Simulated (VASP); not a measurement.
A convergence study with VASP on LiH (space group no. 225 when undisturbed): a few settings are varied, all else stays as given below, so the limit is that of these other settings. One atom is moved off its site, so that forces are finite.

```xyz
2
Lattice="0.0000 2.0502 2.0502 2.0502 0.0000 2.0502 2.0502 2.0502 0.0000" Properties=species:S:1:pos:R:3 pbc="T T T"
Li     0.0000     0.0000     0.0500
H      2.0502     2.0502     2.0502
```

Calculation: PBE GGA, VASP's PBE PAW potentials (set 64) (plane waves; VASP). The last row used: 400 eV cut-off, 18×18×18 Γ-centred mesh shifted by (0.5, 0.5, 0.5), Fermi-Dirac smearing of 0.050 eV, potentials Li_sv H.

Gaps are read on the run's mesh, which can miss a band edge. The 400 eV cut-off is low for Li_sv, so the pressures hold Pulay stress, which a denser mesh doesn't remove: read their change with the mesh, not their absolute value.

```json
[
 {"setting": "2×2×2 mesh", "E (eV/atom)": "-3.1180", "pressure (GPa)": "-6.91", "gap on the mesh (eV)": "6.978", "irreducible k-points": "3"},
 {"setting": "3×3×3 mesh", "E (eV/atom)": "-3.0821", "pressure (GPa)": "-5.92", "gap on the mesh (eV)": "5.636", "irreducible k-points": "10"},
 {"setting": "4×4×4 mesh", "E (eV/atom)": "-3.0767", "pressure (GPa)": "-5.60", "gap on the mesh (eV)": "4.738", "irreducible k-points": "20"},
 {"setting": "5×5×5 mesh", "E (eV/atom)": "-3.0749", "pressure (GPa)": "-5.56", "gap on the mesh (eV)": "4.211", "irreducible k-points": "39"},
 {"setting": "6×6×6 mesh", "E (eV/atom)": "-3.0744", "pressure (GPa)": "-5.54", "gap on the mesh (eV)": "3.886", "irreducible k-points": "63"},
 {"setting": "7×7×7 mesh", "E (eV/atom)": "-3.0744", "pressure (GPa)": "-5.51", "gap on the mesh (eV)": "3.671", "irreducible k-points": "100"},
 {"setting": "8×8×8 mesh", "E (eV/atom)": "-3.0742", "pressure (GPa)": "-5.52", "gap on the mesh (eV)": "3.523", "irreducible k-points": "144"},
 {"setting": "9×9×9 mesh", "E (eV/atom)": "-3.0743", "pressure (GPa)": "-5.51", "gap on the mesh (eV)": "3.419", "irreducible k-points": "205"},
 {"setting": "10×10×10 mesh", "E (eV/atom)": "-3.0742", "pressure (GPa)": "-5.51", "gap on the mesh (eV)": "3.342", "irreducible k-points": "275"},
 {"setting": "11×11×11 mesh", "E (eV/atom)": "-3.0743", "pressure (GPa)": "-5.51", "gap on the mesh (eV)": "3.284", "irreducible k-points": "366"},
 {"setting": "12×12×12 mesh", "E (eV/atom)": "-3.0743", "pressure (GPa)": "-5.51", "gap on the mesh (eV)": "3.239", "irreducible k-points": "468"},
 {"setting": "13×13×13 mesh", "E (eV/atom)": "-3.0742", "pressure (GPa)": "-5.51", "gap on the mesh (eV)": "3.203", "irreducible k-points": "595"},
 {"setting": "15×15×15 mesh", "E (eV/atom)": "-3.0743", "pressure (GPa)": "-5.51", "gap on the mesh (eV)": "3.152", "irreducible k-points": "904"},
 {"setting": "16×16×16 mesh", "E (eV/atom)": "-3.0743", "pressure (GPa)": "-5.51", "gap on the mesh (eV)": "3.133", "irreducible k-points": "1088"},
 {"setting": "18×18×18 mesh", "E (eV/atom)": "-3.0742", "pressure (GPa)": "-5.51", "gap on the mesh (eV)": "3.103", "irreducible k-points": "1539"}
]
```

Left out are rungs that failed or repeat a setting and relaxations that didn't move; long series are thinned to 24 rows.

The structure is a typed LiH crystal (space group no. 225). The cell was not relaxed at this level, it is distorted from the ideal structure.
